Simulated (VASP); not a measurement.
# 1T-PtTe2 monolayer and its bilayer, part 7 of 9

What are the lattice, gap and band positions of 1T-PtTe2 monolayer, and what does a second sheet change?

VASP 6.6.1, plane waves and PAW; the level of theory is named at each step.

So far, least gap on mesh and path (eV): step 4 (vacuum level and density of states, r2SCAN with rVV10) 0.778; step 7 (with spin-orbit coupling) 0.385.

## 11. A rigid stacking

Level of this step: r2SCAN with rVV10; plane waves and PAW (Pt, Te) (VASP).

INCAR

```
SYSTEM = Te2Pt
PREC = Normal
ENCUT = 350
EDIFF = 1E-05
NELM = 120
ISMEAR = 0
SIGMA = 0.03
LREAL = .FALSE.
ALGO = Normal
METAGGA = R2SCAN
LUSE_VDW = .TRUE.
IVDW_NL = 2
BPARAM = 11.95
CPARAM = 0.0093
LASPH = .TRUE.
NBANDS = 28
LORBIT = 11
LWAVE = .FALSE.
LCHARG = .FALSE.
KPAR = 4
IDIPOL = 3
LDIPOL = .TRUE.
DIPOL = 0.5 0.5 0.5
```

POSCAR

```
Te2Pt
1.0
    3.9584153291      0.0000000000      0.0000000000
   -1.9792076646      3.4280882337      0.0000000000
    0.0000000000      0.0000000000     25.7303951528
Pt Te
2 4
Direct
    0.0000000000      0.0000000000      0.3850542800
    0.0000000000      0.0000000000      0.6149457200
    0.3333333300      0.6666666700      0.3303486000
    0.6666666700      0.3333333300      0.4397599600
    0.6666666700      0.3333333300      0.5602400400
    0.3333333300      0.6666666700      0.6696514000
```

KPOINTS

```
Automatic mesh
0
Gamma
9 9 1
0 0 0
```

Potentials, in the order of the species: Pt and Te (PBE family, release 64).

Command:

```console
> mpirun -np 4 vasp_std
```

Log:

```text
[... set-up lines as in an earlier step ...]
 entering main loop
       N       E                     dE             d eps       ncg     rms          rms(c)
Total rVV10 correction in eV:      1.3120586    61.8489323
Total rVV10 correction in eV:      1.3120586    61.8489323
Total rVV10 correction in eV:      1.3120586    61.8489323
Total rVV10 correction in eV:      1.3120586    61.8489323
DAV:   1     0.809819795321E+02    0.80982E+02   -0.13155E+04   672   0.902E+02
DAV:   2    -0.190347038544E+03   -0.27133E+03   -0.26197E+03   948   0.195E+02
DAV:   3    -0.215226951186E+03   -0.24880E+02   -0.24297E+02   812   0.641E+01
DAV:   4    -0.215975994094E+03   -0.74904E+00   -0.74418E+00   940   0.118E+01
DAV:   5    -0.215989055361E+03   -0.13061E-01   -0.13050E-01   920   0.175E+00    0.185E+01
Total rVV10 correction in eV:      1.2995435    61.8518245
Total rVV10 correction in eV:      1.2995435    61.8518245
Total rVV10 correction in eV:      1.2995435    61.8518245
Total rVV10 correction in eV:      1.2995435    61.8518245
[...]
Total rVV10 correction in eV:      1.3145500    61.8489512
DAV:  19    -0.205369412783E+03   -0.16028E-04   -0.27861E-06   528   0.117E-02    0.262E-03
Total rVV10 correction in eV:      1.3145434    61.8489542
Total rVV10 correction in eV:      1.3145434    61.8489542
Total rVV10 correction in eV:      1.3145434    61.8489542
Total rVV10 correction in eV:      1.3145434    61.8489542
DAV:  20    -0.205369423133E+03   -0.10349E-04   -0.31852E-06   532   0.100E-02    0.340E-03
Total rVV10 correction in eV:      1.3145171    61.8489573
Total rVV10 correction in eV:      1.3145171    61.8489573
Total rVV10 correction in eV:      1.3145171    61.8489573
Total rVV10 correction in eV:      1.3145171    61.8489573
DAV:  21    -0.205369425832E+03   -0.26993E-05   -0.10654E-06   468   0.659E-03
Total rVV10 correction in eV:      1.3145065    61.8489650
Total rVV10 correction in eV:      1.3145065    61.8489650
Total rVV10 correction in eV:      1.3145065    61.8489650
Total rVV10 correction in eV:      1.3145065    61.8489650
Total rVV10 correction in eV:      1.3145121    61.8489593
Total rVV10 correction in eV:      1.3145121    61.8489593
Total rVV10 correction in eV:      1.3145121    61.8489593
Total rVV10 correction in eV:      1.3145121    61.8489593
   1 F= -.20536943E+03 E0= -.20536801E+03  d E =-.282617E-02
```

Wall time 68 s (4 MPI ranks of AMD EPYC 9R45, shared host); peak memory 1.4 GiB; 4.5 min of CPU time.

Parts of OUTCAR (step 11):

```text
  Total        1.5783770      1.5783770      3.0037484     -0.0000000      0.0000000      0.0000000
  in kB        7.2427170      7.2427170     13.7833357     -0.0000000      0.0000000      0.0000000
  external PRESSURE =       9.4229232 kB  Pullay stress =       0.0000000 kB

 POSITION                                       TOTAL-FORCE (eV/Angst)
 -----------------------------------------------------------------------------------
      0.00000      0.00000      9.90760         0.000000     -0.000000      0.044442
      0.00000      0.00000     15.82280         0.000000     -0.000000     -0.044442
     -0.00000      2.28539      8.50000         0.000000      0.000000     -0.153911
      1.97921      1.14270     11.31520        -0.000000      0.000000     -0.687456
      1.97921      1.14270     14.41520        -0.000000      0.000000      0.687456
     -0.00000      2.28539     17.23040         0.000000     -0.000000      0.153911
 -----------------------------------------------------------------------------------
    total drift:                               -0.000001      0.000001     -0.000000

  FREE ENERGIE OF THE ION-ELECTRON SYSTEM (eV)
  ---------------------------------------------------
  free  energy   TOTEN  =      -205.3694258321 eV

  energy  without entropy=     -205.3665996616  energy(sigma->0) =     -205.36801275

[... 2 parts as in an earlier step ...]

[... 1 further part left out ...]
[key lines of the parts left out:]
E-fermi :   1.0263
```

Energy at zero smearing: -205.36801 eV.

## 12. A rigid stacking

INCAR is that of step 11.

POSCAR

```
Te2Pt
1.0
    3.9584153291      0.0000000000      0.0000000000
   -1.9792076646      3.4280882337      0.0000000000
    0.0000000000      0.0000000000     25.7303951528
Pt Te
2 4
Direct
    0.0000000000      0.0000000000      0.3850542800
    0.3333333300      0.6666666700      0.6149457200
    0.3333333300      0.6666666700      0.3303486000
    0.6666666700      0.3333333300      0.4397599600
    0.0000000000      1.0000000000      0.5602400400
    0.6666666700      0.3333333300      0.6696514000
```

KPOINTS is that of step 11.

Command:

```console
> mpirun -np 4 vasp_std
```

Log:

```text
[... set-up lines as in an earlier step ...]
 entering main loop
       N       E                     dE             d eps       ncg     rms          rms(c)
Total rVV10 correction in eV:      1.3064275    61.8489325
Total rVV10 correction in eV:      1.3064275    61.8489325
Total rVV10 correction in eV:      1.3064275    61.8489325
Total rVV10 correction in eV:      1.3064275    61.8489325
DAV:   1     0.806861693149E+02    0.80686E+02   -0.13148E+04   672   0.902E+02
DAV:   2    -0.191434854758E+03   -0.27212E+03   -0.26401E+03   940   0.194E+02
DAV:   3    -0.215838119415E+03   -0.24403E+02   -0.23908E+02   808   0.634E+01
DAV:   4    -0.216515828664E+03   -0.67771E+00   -0.67401E+00   904   0.115E+01
DAV:   5    -0.216528423703E+03   -0.12595E-01   -0.12585E-01   904   0.171E+00    0.172E+01
Total rVV10 correction in eV:      1.2929331    61.8522774
Total rVV10 correction in eV:      1.2929331    61.8522774
Total rVV10 correction in eV:      1.2929331    61.8522774
Total rVV10 correction in eV:      1.2929331    61.8522774
[...]
Total rVV10 correction in eV:      1.3090768    61.8490399
DAV:  20    -0.205849369769E+03   -0.16715E-04   -0.22147E-06   468   0.100E-02    0.276E-02
Total rVV10 correction in eV:      1.3091948    61.8489569
Total rVV10 correction in eV:      1.3091948    61.8489569
Total rVV10 correction in eV:      1.3091948    61.8489569
Total rVV10 correction in eV:      1.3091948    61.8489569
DAV:  21    -0.205849440252E+03   -0.70483E-04   -0.26249E-05   632   0.232E-02    0.580E-03
Total rVV10 correction in eV:      1.3092017    61.8489532
Total rVV10 correction in eV:      1.3092017    61.8489532
Total rVV10 correction in eV:      1.3092017    61.8489532
Total rVV10 correction in eV:      1.3092017    61.8489532
DAV:  22    -0.205849443081E+03   -0.28295E-05   -0.13377E-06   456   0.799E-03
Total rVV10 correction in eV:      1.3091904    61.8489658
Total rVV10 correction in eV:      1.3091904    61.8489658
Total rVV10 correction in eV:      1.3091904    61.8489658
Total rVV10 correction in eV:      1.3091904    61.8489658
Total rVV10 correction in eV:      1.3092027    61.8489526
Total rVV10 correction in eV:      1.3092027    61.8489526
Total rVV10 correction in eV:      1.3092027    61.8489526
Total rVV10 correction in eV:      1.3092027    61.8489526
   1 F= -.20584944E+03 E0= -.20584942E+03  d E =-.511763E-04
```

Run time: 70 s. Hardware: 4 MPI ranks; peak memory 1.4 GiB.

Parts of OUTCAR (step 12):

```text
  Total        0.7392931      0.7392931     -0.0361692     -0.0000000      0.0000000      0.0000000
  in kB        3.3924030      3.3924030     -0.1659701     -0.0000000      0.0000000      0.0000000
  external PRESSURE =       2.2062787 kB  Pullay stress =       0.0000000 kB

 POSITION                                       TOTAL-FORCE (eV/Angst)
 -----------------------------------------------------------------------------------
      0.00000      0.00000      9.90760         0.000000      0.000000      0.014163
     -0.00000      2.28539     15.82280        -0.000000     -0.000000     -0.097415
     -0.00000      2.28539      8.50000         0.000000      0.000000     -0.035911
      1.97921      1.14270     11.31520         0.000000      0.000000      0.001291
      0.00000      0.00000     14.41520        -0.000000      0.000000      0.065782
      1.97921      1.14270     17.23040         0.000000      0.000000      0.052091
 -----------------------------------------------------------------------------------
    total drift:                               -0.000001     -0.000002     -0.001515

  FREE ENERGIE OF THE ION-ELECTRON SYSTEM (eV)
  ---------------------------------------------------
  free  energy   TOTEN  =      -205.8494430815 eV

  energy  without entropy=     -205.8493919052  energy(sigma->0) =     -205.84941749

[... 2 parts as in an earlier step ...]

[... 1 further part left out ...]
[key lines of the parts left out:]
E-fermi :   1.0885
```

Energy at zero smearing: -205.84942 eV.

(Part 7 of 9 ends here.)

[Lines on the potential files, build, host, timing and source positions are cut from VASP's logs without a mark.]

[Logs are printed without paths, hosts, clocks, repeated set-up lines and the standing remarks that a program may print on its own settings, such as how far it seeks lower states.]

[Hosts, paths, dates, database ids (printed as entryN), source tags and the programs' standing remarks are cut or masked in the printed files.]

[Runs that stopped without an error message from VASP are left out.]

[In band tables of VASP the shares of atoms and orbitals are scaled to a sum of 1 inside the atoms' spheres.]
